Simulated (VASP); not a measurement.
Computed with PBE GGA, VASP's PBE PAW potentials (set 64) (plane waves; VASP 6.6.1).

Input for VASP

File KPOINTS:
```
K-points
0
Gamma
  4 4 4
0 0 0
```

### INCAR
```
! general
SYSTEM   =  AlN
PREC     =  Normal
ENCUT    =  500   ! plane-wave cut-off (eV)
LREAL    =  .FALSE.   ! projection in real space or not
LASPH    =  .TRUE.
NBANDS   =  531

! electronic loop
EDIFF    =  1E-8
NELM     =  1   ! most electronic steps
ALGO     =  Exact

! smearing
ISMEAR   =  0   ! Gaussian
SIGMA    =  0.01   ! width (eV)

! functional
GGA      =  PE   ! PBE

! output
LWAVE    =  .TRUE.
LCHARG   =  .FALSE.

! other
LOPTICS  =  .TRUE.
```

File POSCAR:
```
AlN
1.0
  0.0000000000   2.1299700000   2.1299700000
  2.1299700000   0.0000000000   2.1299700000
  2.1299700000   2.1299700000   0.0000000000
Al N
1 1
Cartesian
  0.0000000000   0.0000000000   0.0000000000
  1.0649850000   1.0649850000   1.0649850000
```

POTCAR, in this order: Al_GW N_GW_new (PBE.64 set). Program: vasp_std. Read from the step before: WAVECAR.

What VASP printed:

### OSZICAR
```
       N       E                     dE             d eps       ncg     rms          rms(c)
DIA:   1    -0.147047771048E+02   -0.14705E+02    0.00000E+00     0   0.000E+00
   1 F= -.14704777E+02 E0= -.14704777E+02  d E =0.000000E+00
 imaginary and real dielectric function
```

### OUTCAR
```


 plasma frequency squared (from intraband transitions) (eV^2)
  --------------------------------------------------------------------------------------
       0.000       0.000       0.000
       0.000       0.000       0.000
       0.000       0.000       0.000

 plasma frequency squared (from interband transitions, int dw w eps(2)(w)) (eV^2)
  --------------------------------------------------------------------------------------
     601.513       0.000      -0.000      -0.000       0.000      -0.000
      -0.000       0.000     601.513       0.000      -0.000      -0.000
       0.000       0.000      -0.000       0.000     601.513       0.000
```
(Selected blocks of OUTCAR.)

OUTCAR:
```
 val. band max:        6.3905652472   @ k =   0.0000   0.0000   0.0000

 cond. band min:       9.7103833237   @ k =   0.5000   0.5000   0.0000



 k-point     1 :       0.0000    0.0000    0.0000
  band No.  band energies     occupation
      1      -9.0557      2.00000
      2       6.3901      2.00000
      3       6.3906      2.00000
      4       6.3906      2.00000
      5      11.2509      0.00000
      6      19.6689      0.00000
      7      19.6689      0.00000
      8      19.6689      0.00000
      9      24.6533      0.00000
     10      24.6533      0.00000
     11      26.2102      0.00000
     12      26.2103      0.00000
     13      26.2103      0.00000
     14      28.5406      0.00000
     15      34.2398      0.00000
     16      42.9580      0.00000
     17      42.9585      0.00000
     18      42.9585      0.00000
     19      53.1067      0.00000
     20      53.1067      0.00000
     21      53.1067      0.00000
     22      54.7660      0.00000
     23      54.7660      0.00000
     24      58.7788      0.00000
     25      58.7788      0.00000
     26      58.7788      0.00000
     27      69.6899      0.00000
     28      71.6943      0.00000
     29      71.6943      0.00000
     30      71.6943      0.00000
     31      75.1970      0.00000
     32      75.1970      0.00000
     33      75.3380      0.00000
     34      75.3380      0.00000
     35      75.3380      0.00000
     36      80.2872      0.00000
     37      80.2872      0.00000
     38      81.0231      0.00000
     39      82.9089      0.00000
     40      82.9089      0.00000
     41      82.9089      0.00000
     42      84.2665      0.00000
     43      84.2665      0.00000
     44      84.2665      0.00000
     45      85.1396      0.00000
     46      85.1396      0.00000
     47      85.1396      0.00000
     48      87.6017      0.00000
     49      87.6017      0.00000
     50      87.6017      0.00000
     51      90.6991      0.00000
     52      90.6992      0.00000
...
```

This step starts from the orbitals of the step before and diagonalises the Hamiltonian once, to get many empty bands. It runs no self-consistency cycle of its own, so its total energy is only as good as the orbitals it starts from.

The compound is AlN in the zinc blende structure, a metastable form; wurtzite is the usual one. This cell is one point of a volume scan, at 0.92 of the reference volume. The k-mesh is coarse (spacing up to 0.64 per Å, 2π included), so the numbers may not be converged in it.
